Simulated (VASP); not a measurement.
# What spin-orbit coupling changes in GaN, part 2 of 3

What does spin-orbit coupling change in GaN, and what does it cost? All runs use r2SCAN. Left out of this account: 1 further run (fields: a reference on another mesh). The start is a computed cell from the Materials Project.

VASP 6.6.1, plane waves and PAW; the level of theory is named at each step.

So far. Step 2 (Bands along the symmetry lines (r2SCAN)): The gap is 2.12 eV, direct at Γ.

## 3. Bands along the symmetry lines (r2SCAN + SOC)

This step: r2SCAN, spin-orbit coupling; plane waves and PAW (Ga_d, N) (VASP 6.6.1).

Levels along the symmetry lines show where the bands peak and cross; KPOINTS_OPT computes them in the converged potential. Spin-orbit coupling needs spinors and the noncollinear program, where each band holds one electron.

INCAR

```
SYSTEM = GaN
PREC = Accurate
ENCUT = 520
EDIFF = 1E-06
NELM = 100
ISMEAR = -1
SIGMA = 0.05
LREAL = .FALSE.
ALGO = Normal
METAGGA = R2SCAN
LASPH = .TRUE.
LNONCOLLINEAR = .TRUE.
MAGMOM = 0 0 0 0 0 0
NBANDS = 30
GGA_COMPAT = .FALSE.
LSORBIT = .TRUE.
LORBIT = 11
LWAVE = .FALSE.
LCHARG = .FALSE.
KPAR = 2
```

POSCAR

```
GaN
1.0
    0.0000000000      2.2535006075      2.2535006075
    2.2535006075      0.0000000000      2.2535006075
    2.2535006075      2.2535006075      0.0000000000
Ga N
1 1
Direct
    0.0000000000      0.0000000000      0.0000000000
    0.7500000000      0.7500000000      0.7500000000
```

KPOINTS

```
Automatic mesh
0
Gamma
8 8 8
0 0 0
```

KPOINTS_OPT

```
Line mode
16
Line-mode
Reciprocal
  0.00000000   0.00000000   0.00000000 GAMMA
  0.50000000   0.00000000   0.50000000 X

  0.50000000   0.00000000   0.50000000 X
  0.50000000   0.25000000   0.75000000 W

  0.50000000   0.25000000   0.75000000 W
  0.37500000   0.37500000   0.75000000 K

  0.37500000   0.37500000   0.75000000 K
  0.00000000   0.00000000   0.00000000 GAMMA

  0.00000000   0.00000000   0.00000000 GAMMA
  0.50000000   0.50000000   0.50000000 L

  0.50000000   0.50000000   0.50000000 L
  0.62500000   0.25000000   0.62500000 U

  0.62500000   0.25000000   0.62500000 U
  0.50000000   0.25000000   0.75000000 W

  0.50000000   0.25000000   0.75000000 W
  0.50000000   0.50000000   0.50000000 L

  0.50000000   0.50000000   0.50000000 L
  0.37500000   0.37500000   0.75000000 K

  0.62500000   0.25000000   0.62500000 U
  0.50000000   0.00000000   0.50000000 X
```

Potentials, in the order of the species: Ga_d and N (PBE family, release 64).

The run is started by

```
> mpirun -np 2 vasp_ncl
```

Output:

```text
[banner, memory and clock lines left out]
running    2 mpi-ranks, on    1 nodes
 distrk:  each k-point on    1 cores,    2 groups
 distr:  one band on    1 cores,    1 groups

 POSCAR found type information on POSCAR GaN
 POSCAR found :  2 types and       2 ions
 [... a notice as in an earlier step ...]

 LDA part: xc-table for (None), standard interpolation
 POSCAR, INCAR and KPOINTS ok, starting setup
 FFT: planning ... GRIDC
 FFT: planning ... GRID_SOFT
 FFT: planning ... GRID
 WAVECAR not read
 entering main loop
       N       E                     dE             d eps       ncg     rms          rms(c)
DAV:   1     0.132832700160E+03    0.13283E+03   -0.86892E+03  3168   0.225E+03
DAV:   2    -0.666198569415E+01   -0.13949E+03   -0.12888E+03  2618   0.503E+02
DAV:   3    -0.261594522104E+02   -0.19497E+02   -0.19153E+02  3014   0.135E+02
DAV:   4    -0.268044056922E+02   -0.64495E+00   -0.64378E+00  2856   0.272E+01
DAV:   5    -0.268165029010E+02   -0.12097E-01   -0.12096E-01  3134   0.373E+00    0.717E+00
DAV:   6    -0.217927225448E+02    0.50238E+01   -0.27073E+00  4052   0.435E+01    0.222E+00
DAV:   7    -0.218907668731E+02   -0.98044E-01   -0.71708E-01  2790   0.835E+00    0.181E+00
DAV:   8    -0.219022950847E+02   -0.11528E-01   -0.30646E-02  3778   0.477E+00    0.345E-01
DAV:   9    -0.219013005870E+02    0.99450E-03   -0.16332E-02  3710   0.273E+00    0.126E-01
DAV:  10    -0.219014548338E+02   -0.15425E-03   -0.17954E-03  2994   0.391E-01    0.820E-02
DAV:  11    -0.219015086019E+02   -0.53768E-04   -0.32867E-04  3218   0.233E-01    0.515E-02
DAV:  12    -0.219014809274E+02    0.27675E-04   -0.49630E-05  2886   0.865E-02    0.232E-02
DAV:  13    -0.219014726020E+02    0.83254E-05   -0.14508E-05  3320   0.365E-02    0.799E-03
DAV:  14    -0.219014743971E+02   -0.17950E-05   -0.13930E-06  2866   0.145E-02    0.541E-03
DAV:  15    -0.219014739053E+02    0.49175E-06   -0.59371E-08  1614   0.801E-03
   1 F= -.21901474E+02 E0= -.21901474E+02  d E =-.409423E-10  mag=    -0.0000     0.0000    -0.0000
 Start KPOINTS_OPT (optional k-point list driver)
k-point batch [1-43\160]
       N       E                     dE             ncg
DAV:   1     0.246435347217E+04   -0.25301E+05     3208
DAV:   2    -0.328986883963E+04   -0.57542E+04     2668
DAV:   3    -0.406041697608E+04   -0.77055E+03     2970
DAV:   4    -0.408483029669E+04   -0.24413E+02     2908
DAV:   5    -0.408521608838E+04   -0.38579E+00     3058
DAV:   6    -0.408523093396E+04   -0.14846E-01     3672
DAV:   7    -0.408523118169E+04   -0.24773E-03     3180
DAV:   8    -0.408523118679E+04   -0.50974E-05     2590
DAV:   9    -0.408523118720E+04   -0.40877E-06     1872
[...]
k-point batch [130-160\160]
       N       E                     dE             ncg
DAV:   1     0.100181500472E+05   -0.21460E+05     2256
DAV:   2     0.577157504104E+04   -0.42466E+04     1890
DAV:   3     0.520924784461E+04   -0.56233E+03     2136
DAV:   4     0.519191276301E+04   -0.17335E+02     2136
DAV:   5     0.519162331243E+04   -0.28945E+00     2246
DAV:   6     0.519161259536E+04   -0.10717E-01     2582
DAV:   7     0.519161244214E+04   -0.15322E-03     2374
DAV:   8     0.519161244114E+04   -0.99553E-06     1852
```

It took 3.3 min on 2 MPI ranks of Intel Xeon Platinum 8488C (Sapphire Rapids), shared host; peak memory 0.49 GiB.

Parts of OUTCAR (step 3):

```text
The static configuration has the point symmetry T_d .

 Found     43 irreducible k-points:

   k-points           NKPTS =     43   k-points in BZ     NKDIM =     43   number of bands    NBANDS=     30

   NELECT =      18.0000    total number of electrons

 E-fermi :   6.0054

 k-point     1 :       0.0000    0.0000    0.0000
  band No.  band energies     occupation
    ...
     14       5.0096      1.00000
     15       5.0193      1.00000
     16       5.0193      1.00000
     17       5.0193      1.00000
     18       5.0193      1.00000
     19       7.1357      0.00000
     20       7.1357      0.00000
     21      15.7970      0.00000
     22      15.7970      0.00000
     23      16.1286      0.00000
    ...

 k-point     2 :       0.1250    0.0000    0.0000
  band No.  band energies     occupation
    ...
     14       3.4838      1.00000
     15       4.8451      1.00000
     16       4.8451      1.00000
     17       4.8504      1.00000
     18       4.8588      1.00000
     19       8.2929      0.00000
     20       8.2929      0.00000
     21      15.2889      0.00000
     22      15.2889      0.00000
     23      16.1751      0.00000
    ...

  Total       -0.0163503     -0.0163503     -0.0163503      0.0000000      0.0000000      0.0000000
  in kB       -1.1445472     -1.1445472     -1.1445472      0.0000000      0.0000000      0.0000000
  external PRESSURE =      -1.1445472 kB  Pullay stress =       0.0000000 kB

 POSITION                                       TOTAL-FORCE (eV/Angst)
 -----------------------------------------------------------------------------------
      0.00000      0.00000      0.00000        -0.000000     -0.000000     -0.000000
      3.38025      3.38025      3.38025         0.000000      0.000000      0.000000
 -----------------------------------------------------------------------------------
    total drift:                                0.000003      0.000003      0.000003

  FREE ENERGIE OF THE ION-ELECTRON SYSTEM (eV)
  ---------------------------------------------------
  free  energy   TOTEN  =       -21.9014739053 eV

  energy  without entropy=      -21.9014739053  energy(sigma->0) =      -21.90147391

 Spin-Orbit-Coupling matrix elements
 Ion:    1  E_soc:     -0.0102304
 Ion:    2  E_soc:     -0.0000893

 total charge
# of ion       s       p       d       tot
------------------------------------------
    1        0.757   0.878  10.189  11.824
    2        1.232   2.540   0.000   3.772
--------------------------------------------------
tot          1.989   3.419  10.189  15.596

 magnetization (x)
# of ion       s       p       d       tot
------------------------------------------
    1       -0.000  -0.000   0.000  -0.000
    2        0.000   0.000   0.000   0.000
--------------------------------------------------
tot         -0.000   0.000   0.000   0.000

 magnetization (y)
# of ion       s       p       d       tot
------------------------------------------
    1        0.000  -0.000   0.000  -0.000
    2        0.000   0.000   0.000   0.000
--------------------------------------------------
tot          0.000   0.000   0.000   0.000

 magnetization (z)
# of ion       s       p       d       tot
------------------------------------------
    1        0.000   0.000  -0.000   0.000
    2        0.000  -0.000   0.000  -0.000
--------------------------------------------------
tot          0.000  -0.000  -0.000  -0.000

[... 6 parts as in an earlier step ...]

[... 6 further parts left out ...]
```

Numbers from this step:

- electronic steps: 15
- bands: 30
- irreducible k points: 43
- Fermi energy: 6.005 eV
- pressure: -0.1145 GPa
- least gap on mesh and path: 2.116 eV
- least direct gap on mesh and path: 2.116 eV

On-site spin-orbit energy by atom:

| atom | on-site spin-orbit energy (eV) |
| --- | --- |
| Ga1 | -0.0102 |
| N2 | -0.0001 |

The electronic bands at the labelled points (eV, zero at the valence-band top; v1 is the highest filled band, c1 the lowest empty one):

| point | v4 | v3 | v2 | v1 | c1 | c2 | c3 | c4 |
| --- | --- | --- | --- | --- | --- | --- | --- | --- |
| Γ | 0.00 | 0.00 | 0.00 | 0.00 | 2.12 | 2.12 | 10.78 | 10.78 |
| 0.47 of the way | -1.40 | -1.40 | -1.37 | -1.37 | 4.98 | 4.98 | 8.18 | 8.18 |
| X | -2.81 | -2.81 | -2.77 | -2.77 | 3.76 | 3.76 | 7.24 | 7.24 |
| 0.53 of the way | -3.37 | -3.33 | -3.30 | -3.30 | 5.15 | 5.17 | 8.19 | 8.19 |
| W | -3.80 | -3.80 | -3.72 | -3.67 | 6.72 | 6.73 | 9.09 | 9.10 |
| 0.47 of the way | -4.19 | -4.15 | -2.93 | -2.89 | 6.18 | 6.19 | 8.74 | 8.75 |
| K | -4.37 | -4.32 | -2.24 | -2.24 | 5.46 | 5.46 | 8.52 | 8.52 |
| 0.47 of the way | -2.42 | -2.39 | -0.64 | -0.63 | 6.00 | 6.02 | 8.97 | 9.03 |
| Γ | 0.00 | 0.00 | 0.00 | 0.00 | 2.12 | 2.12 | 10.78 | 10.78 |
| 0.47 of the way | -0.49 | -0.49 | -0.48 | -0.47 | 4.41 | 4.41 | 9.53 | 9.53 |
| L | -1.01 | -1.01 | -0.99 | -0.99 | 5.16 | 5.16 | 9.44 | 9.44 |
| 0.47 of the way | -2.62 | -2.60 | -1.44 | -1.44 | 6.50 | 6.51 | 8.05 | 8.07 |
| U | -4.37 | -4.32 | -2.24 | -2.24 | 5.46 | 5.46 | 8.52 | 8.52 |
| 0.53 of the way | -4.19 | -4.15 | -2.93 | -2.89 | 6.18 | 6.19 | 8.74 | 8.75 |
| W | -3.80 | -3.80 | -3.72 | -3.67 | 6.72 | 6.73 | 9.09 | 9.10 |
| 0.47 of the way | -3.25 | -3.21 | -1.95 | -1.91 | 7.32 | 7.33 | 7.52 | 7.53 |
| L | -1.01 | -1.01 | -0.99 | -0.99 | 5.16 | 5.16 | 9.44 | 9.44 |
| 0.53 of the way | -2.97 | -2.94 | -1.55 | -1.55 | 6.59 | 6.59 | 8.00 | 8.01 |
| K | -4.37 | -4.32 | -2.24 | -2.24 | 5.46 | 5.46 | 8.52 | 8.52 |
| jump to U | -4.37 | -4.32 | -2.24 | -2.24 | 5.46 | 5.46 | 8.52 | 8.52 |
| 0.53 of the way | -3.38 | -3.34 | -2.66 | -2.66 | 4.29 | 4.31 | 7.66 | 7.66 |
| X | -2.81 | -2.81 | -2.77 | -2.77 | 3.76 | 3.76 | 7.24 | 7.24 |

Of the projections kept (Ga, N), the largest for each band there; the rest of the weight can lie on other orbitals:

| point | v4 | v3 | v2 | v1 | c1 | c2 | c3 | c4 |
| --- | --- | --- | --- | --- | --- | --- | --- | --- |
| Γ | N 0.77 | N 0.77 | N 0.77 | N 0.77 | N 0.56 | N 0.56 | Ga 0.99 | Ga 0.99 |
| X | N 0.66 | N 0.66 | N 0.66 | N 0.66 | Ga 0.83 | Ga 0.83 | Ga 0.84 | Ga 0.84 |
| W | N 0.60 | N 0.61 | N 0.60 | N 0.60 | N 0.53 | N 0.52 | Ga 0.52 | Ga 0.52 |
| K | N 0.58 | N 0.58 | N 0.68 | N 0.68 | Ga 0.76 | Ga 0.77 | Ga 0.53 | Ga 0.53 |
| Γ | N 0.77 | N 0.77 | N 0.77 | N 0.77 | N 0.56 | N 0.56 | Ga 0.99 | Ga 0.99 |
| L | N 0.72 | N 0.72 | N 0.73 | N 0.73 | Ga 0.71 | Ga 0.71 | N 0.76 | N 0.76 |

The electronic bands as a text plot (rows in eV, shown from -7.2 to 7.2 only):

```
    6.9 |        +    +     +                     ++++
    6.3 |            + +  +                 ++   +    +   +++
    5.7 |           +   ++   +             +  +++      + ++  +
    5.1 |    ++               +        ++++             +     +
    4.5 |   +  +   +           +      +                        +
    3.9 |  +    +++                  +                          +
    3.3 | +                     +   +
    2.7 |                          +
    2.1 |+                       ++
    1.5 |
    0.9 |
    0.3 |
   -0.3 |***                  ********
   -0.9 | ***               ** *   *  ******           ***
   -1.5 |  * *             *  * *   *      **        *** ***
   -2.1 |     *         ***                  ***      *   * **
   -2.7 |   *  ****    **    * *            *   *  ***     *  ***
   -3.3 |          ** *     * *      *           * *       *   *
   -3.9 |    *       ***   *                 *   ****       * *
   -4.5 |     *        ****  *        *       ***            *
   -5.1 |      *
   -5.7 |       *   *********          *       *****         *
   -6.3 |        ***                    *    **     *       * ***
   -6.9 |                                ****        *******
         Γ       X    W  K        Γ      L     U  W     L   K|U X
```

The gap is 2.12 eV, direct at Γ. Spin-orbit coupling moves it by -0.00 eV. The run took 4.6 times the core time, with 30 spinor bands against 21.

The path shows a direct gap of 2.12 eV (valence top at Γ, conduction bottom at Γ).

## 4. Total and projected DOS (r2SCAN)

This step: r2SCAN; plane waves and PAW (Ga_d, N) (VASP 6.6.1).

Here the states are counted by energy and projected on the atoms.

INCAR

```
SYSTEM = GaN
PREC = Accurate
ENCUT = 520
EDIFF = 1E-06
NELM = 100
ISMEAR = -5
SIGMA = 0.05
LREAL = .FALSE.
ALGO = Normal
METAGGA = R2SCAN
LASPH = .TRUE.
NBANDS = 21
LORBIT = 11
LWAVE = .FALSE.
LCHARG = .FALSE.
KPAR = 2
NEDOS = 2001
```

POSCAR is that of step 3.

KPOINTS is that of step 3.

The run is started by

```
> mpirun -np 2 vasp_std
```

Output:

```text
[... set-up lines as in an earlier step ...]
 entering main loop
       N       E                     dE             d eps       ncg     rms          rms(c)
DAV:   1     0.987610427249E+02    0.98761E+02   -0.87243E+03  1464   0.160E+03
DAV:   2    -0.164343587562E+02   -0.11520E+03   -0.10576E+03  1271   0.356E+02
[... 1 cycle as in an earlier step ...]
DAV:   4    -0.268113267423E+02   -0.14540E+00   -0.14534E+00  1396   0.950E+00
[... 1 cycle as in an earlier step ...]
DAV:   6    -0.218080286552E+02    0.50045E+01   -0.23156E+00  1821   0.311E+01    0.246E+00
DAV:   7    -0.218876285329E+02   -0.79600E-01   -0.40865E-01  1328   0.551E+00    0.174E+00
DAV:   8    -0.218978382572E+02   -0.10210E-01   -0.28795E-02  1526   0.352E+00    0.239E-01
DAV:   9    -0.218964079387E+02    0.14303E-02   -0.99539E-03  1656   0.212E+00    0.135E-01
DAV:  10    -0.218964996019E+02   -0.91663E-04   -0.69681E-04  1453   0.185E-01    0.138E-01
DAV:  11    -0.218965074823E+02   -0.78804E-05   -0.27514E-05  1767   0.896E-02    0.152E-01
DAV:  12    -0.218966310325E+02   -0.12355E-03   -0.47021E-03  1489   0.899E-01    0.336E-01
DAV:  13    -0.218965961622E+02    0.34870E-04   -0.10816E-03  1384   0.529E-01    0.150E-01
DAV:  14    -0.218965380076E+02    0.58155E-04   -0.23068E-04  1422   0.166E-01    0.708E-02
DAV:  15    -0.218965391595E+02   -0.11519E-05   -0.86211E-05  1518   0.853E-02    0.325E-02
DAV:  16    -0.218965412691E+02   -0.21096E-05   -0.16594E-05  1753   0.537E-02    0.803E-03
DAV:  17    -0.218965413683E+02   -0.99288E-07   -0.33849E-06  1501   0.155E-02
   1 F= -.21896541E+02 E0= -.21896541E+02  d E =0.000000E+00
```

Run time: 19 s. Hardware: 2 MPI ranks; peak memory 0.25 GiB.

From OUTCAR (step 4):

```text
The static configuration has the point symmetry T_d .

 Found     29 irreducible k-points:

   NELECT =      18.0000    total number of electrons

 E-fermi :   5.0397

  Total       -0.0127576     -0.0127576     -0.0127576      0.0000000      0.0000000      0.0000000
  in kB       -0.8930487     -0.8930487     -0.8930487      0.0000000      0.0000000      0.0000000
  external PRESSURE =      -0.8930487 kB  Pullay stress =       0.0000000 kB

  FREE ENERGIE OF THE ION-ELECTRON SYSTEM (eV)
  ---------------------------------------------------
  free  energy   TOTEN  =       -21.8965413683 eV

  energy  without entropy=      -21.8965413683  energy(sigma->0) =      -21.89654137

[... 17 parts as in an earlier step ...]
```

The gap is read on the k-mesh alone, so it is an upper bound where the band edges lie off the mesh.

This step gave:

- electronic steps: 17
- bands: 21
- irreducible k points: 29
- Fermi energy: 5.040 eV
- pressure: -0.08930 GPa
- gap on the k-mesh: 2.119 eV
- least direct gap on the k-mesh: 2.119 eV

The density of states has structure finer than the step of the table below, so its rows give means over 0.5 eV, whole bins alone (the curve runs from -12.0 to 10.0 eV). Peaks (eV: height): total -5.95: 3.12, -1.59: 1.47, 6.43: 0.958, 8.18: 2.95; N p -5.95: 0.898, -1.16: 0.745, 6.52: 0.155, 8.18: 0.735; Ga p -3.95: 0.191, -3.25: 0.200, -2.55: 0.252, 8.18: 0.250; Ga d -5.95: 0.0896, -1.16: 0.114, 6.52: 0.083, 8.18: 0.213; Ga s -5.95: 1.07, 5.91: 0.137, 8.18: 0.721.

States under -12.0 eV and over 10.0 eV are left out. Table of density of states by energy, zero at the valence-band top; means over each step; values in states/eV/cell:

| energy (eV) | total | N p | Ga p | Ga d | Ga s | N s |
| --- | --- | --- | --- | --- | --- | --- |
| -11.5 | 0.0383 | 4.6e-5 | 0.00174 | 0.0221 | 3.1e-4 | 0.0100 |
| -11.0 | 0 | 0 | 0 | 0 | 0 | 0 |
| -10.5 | 0 | 0 | 0 | 0 | 0 | 0 |
| -10.0 | 0 | 0 | 0 | 0 | 0 | 0 |
| -9.5 | 0 | 0 | 0 | 0 | 0 | 0 |
| -9.0 | 0 | 0 | 0 | 0 | 0 | 0 |
| -8.5 | 0 | 0 | 0 | 0 | 0 | 0 |
| -8.0 | 0 | 0 | 0 | 0 | 0 | 0 |
| -7.5 | 0 | 0 | 0 | 0 | 0 | 0 |
| -7.0 | 0.0736 | 0.0196 | 0.00744 | 0.00109 | 0.0176 | 0.00105 |
| -6.5 | 0.468 | 0.128 | 0.0421 | 0.00927 | 0.119 | 0.00893 |
| -6.0 | 1.65 | 0.472 | 0.0822 | 0.0484 | 0.523 | 0.0328 |
| -5.5 | 0.621 | 0.176 | 0.0388 | 0.0323 | 0.159 | 0.0299 |
| -5.0 | 0.368 | 0.106 | 0.0250 | 0.0250 | 0.0793 | 0.0253 |
| -4.5 | 0.238 | 0.0710 | 0.0170 | 0.0187 | 0.0436 | 0.0191 |
| -4.0 | 0.712 | 0.255 | 0.113 | 0.0374 | 0.0489 | 0.0174 |
| -3.5 | 0.903 | 0.342 | 0.148 | 0.0443 | 0.0542 | 0.0176 |
| -3.0 | 1.05 | 0.437 | 0.179 | 0.0503 | 0.0443 | 0.0135 |
| -2.5 | 1.37 | 0.611 | 0.234 | 0.0695 | 0.0364 | 0.0112 |
| -2.0 | 1.36 | 0.644 | 0.216 | 0.0831 | 0.0279 | 0.00954 |
| -1.5 | 1.44 | 0.731 | 0.206 | 0.104 | 0.0170 | 0.00617 |
| -1.0 | 1.15 | 0.622 | 0.141 | 0.100 | 0.00721 | 0.00281 |
| -0.5 | 0.516 | 0.293 | 0.0467 | 0.0561 | 0.00242 | 0.00103 |
| 0.0 | 0.0728 | 0.0430 | 0.00491 | 0.00910 | 5.3e-5 | 1.6e-5 |
| 0.5 | 0 | 0 | 0 | 0 | 0 | 0 |
| 1.0 | 0 | 0 | 0 | 0 | 0 | 0 |
| 1.5 | 0 | 0 | 0 | 0 | 0 | 0 |
| 2.0 | 3.3e-6 | 0 | 0 | 0 | 0 | 9.0e-7 |
| 2.5 | 0.00392 | 5.3e-4 | 8.3e-5 | 0 | 8.2e-4 | 0.00103 |
| 3.0 | 0.0183 | 0.00248 | 4.9e-4 | 6.9e-5 | 0.00380 | 0.00477 |
| 3.5 | 0.0456 | 0.00842 | 0.00194 | 3.2e-4 | 0.00845 | 0.0103 |
| 4.0 | 0.104 | 0.0174 | 0.00943 | 0.00347 | 0.0143 | 0.0183 |
| 4.5 | 0.263 | 0.0357 | 0.0361 | 0.0165 | 0.0237 | 0.0340 |
| 5.0 | 0.518 | 0.0769 | 0.0732 | 0.0302 | 0.0500 | 0.0611 |
| 5.5 | 0.813 | 0.120 | 0.108 | 0.0459 | 0.106 | 0.0922 |
| 6.0 | 0.895 | 0.135 | 0.113 | 0.0600 | 0.131 | 0.0854 |
| 6.5 | 0.924 | 0.150 | 0.113 | 0.0783 | 0.130 | 0.0679 |
| 7.0 | 0.412 | 0.0696 | 0.0499 | 0.0363 | 0.0593 | 0.0271 |
| 7.5 | 0.124 | 0.0226 | 0.00372 | 0.0100 | 0.0478 | 5.6e-4 |
| 8.0 | 1.45 | 0.353 | 0.111 | 0.105 | 0.382 | 0.0209 |
| 8.5 | 1.52 | 0.392 | 0.146 | 0.104 | 0.362 | 0.0181 |
| 9.0 | 0.583 | 0.127 | 0.111 | 0.0386 | 0.0903 | 0.00141 |
| 9.5 | 0.212 | 0.0291 | 0.0669 | 0.00899 | 0.0339 | 6.7e-5 |

The gap on this mesh is 2.12 eV. In the top eV of the valence band the largest shares in the PAW spheres are N p 56 %, Ga d 10 % and Ga p 10 %; in the lowest eV of the conduction band, N s 26 %, Ga s 21 % and N p 13 %. The rest lies in smaller channels or between the spheres.

(Part 2 of 3 ends here.)

[Lines on the potential files, build, host, timing and source positions are cut from VASP's logs without a mark.]

[Logs are printed without paths, hosts, clocks, repeated set-up lines and the standing remarks that a program may print on its own settings, such as how far it seeks lower states.]

[Hosts, paths, dates, database ids (printed as entryN), source tags and the programs' standing remarks are cut or masked in the printed files.]

[A measured line is paired with the nearest computed mode of its activity, which favours agreement.]

[In band tables of VASP the shares of atoms and orbitals are scaled to a sum of 1 inside the atoms' spheres.]
